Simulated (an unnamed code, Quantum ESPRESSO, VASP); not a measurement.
## One structure in several programs: Tl (P-1, 2 atoms in the cell)

Self-consistent single point, at a second geometry (atoms moved at random). First geometry:

```
CELL_PARAMETERS angstrom
      1.71651    -2.97308     0.00000
      1.71651     2.97308     0.00000
      0.00000     0.00000     5.47694
ATOMIC_POSITIONS crystal
  Tl 0.33333 0.66667 0.25000
  Tl 0.66667 0.33333 0.75000
```

Second geometry:
```xyz
2
Lattice="1.7165 -2.9731 0.0000 1.7165 2.9731 0.0000 0.0000 0.0000 5.4769" Properties=species:S:1:pos:R:3 pbc="T T T"
Tl     1.7048     0.9995     1.3766
Tl     1.7282    -0.9995     4.1003
```

Shared settings, as the unnamed code writes them: kpoints.mp_grid.grid = 8 8 4; scf.occupations.method = gaussian; scf.occupations.width = 0.05 eV. Potentials and cutoffs stand in the table.

```
code                                                          model  ΔF from the first geometry (meV/atom)  pressure (GPa)  largest force (eV/Å)   cutoff
----------------  -------------------------------------------------  -------------------------------------  --------------  --------------------  -------
unnamed                                      PBE, default PAW files                                    0.0            4.80                 0.061  default
Quantum ESPRESSO  PBE, SSSP 1.1.2 efficiency (PBE) pseudopotentials                                    0.0            3.21                 0.061    40 Ry
VASP                        PBE, VASP's PBE PAW potentials (set 64)                                    0.0            4.26                 0.061   300 eV
```

Spin-orbit coupling is off in all three runs.

The spread over the programs that give each value: ΔF from the first geometry within 0.0 meV/atom; pressure within 1.59 GPa; largest force within 0.000 eV/Å.

The unnamed code's pressure is given at a fixed set of plane waves, as the other plane-wave codes print theirs; with its correction for the finite basis it is 4.85 GPa. In the pressure, Quantum ESPRESSO (by 1.05) lies more than 1 GPa from the median of the plane-wave programs.

VASP's run is marked for a possible Pulay error in its stress at this cutoff. No cutoff test was made for any of the three programs, so part of the spread in pressure, Quantum ESPRESSO's lower value at 40 Ry included, may come from the finite basis rather than from the potentials.

The starting cell has typed, rounded lattice constants, without a prior relaxation at this level. Its lattice was rescaled by a random factor within 2.5 % of one. For this run, on top of that: atoms moved at random.

Left out of this page: ABINIT, GPAW, CP2K, Elk, FLEUR and SIESTA (not drawn, or without a comparable value).

Keys are those of the unnamed code.
